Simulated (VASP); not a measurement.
Computed with PBE GGA, VASP's PBE PAW potentials (set 64) (plane waves; VASP).

VASP input:

**POSCAR**
```
TaS2
1.0
  3.6697350000   0.0000000000   0.0000000000
 -1.8348670000   3.1780840000   0.0000000000
  0.0000000000   0.0000000000  16.9203150000
Ta S
1 2
Cartesian
  0.0000000000   0.0000000000   8.4601575000
 -0.0000015015   2.1187237260   9.9203130032
  1.8348695015   1.0593602740   7.0000019968
```

**INCAR**
```
ISMEAR = 0
SYSTEM = TaS2
LREAL = .FALSE.
ISIF = 2   # forces and stress, cell fixed
NELM = 100
ALGO = Normal   # blocked Davidson
LCHARG = .FALSE.
LWAVE = .FALSE.
SIGMA = 0.05
GGA = PE
LASPH = .TRUE.   # aspherical one-centre terms
PREC = Accurate
EDIFF = 1E-6   # SCF stop (eV)
LMAXMIX = 6
ENCUT = 300
```

File KPOINTS:
```
Automatic mesh
0
G
5 5 1
0 0 0
```

POTCAR, in this order: Ta_pv S (PBE.64 set). Program: vasp_std.

Q: What will the output report for the number of irreducible k-points (NKPTS), largest plane-wave count, number of space-group operations, FFT grid (NGX, NGY, NGZ)?

A: 
The number of irreducible k-points (NKPTS) is 5. The largest plane-wave count comes out as 2337 and the number of space-group operations is 12. The FFT grid (NGX, NGY, NGZ) is 24 × 24 × 96.

The cell is a sheet with vacuum, built from a generated structure.
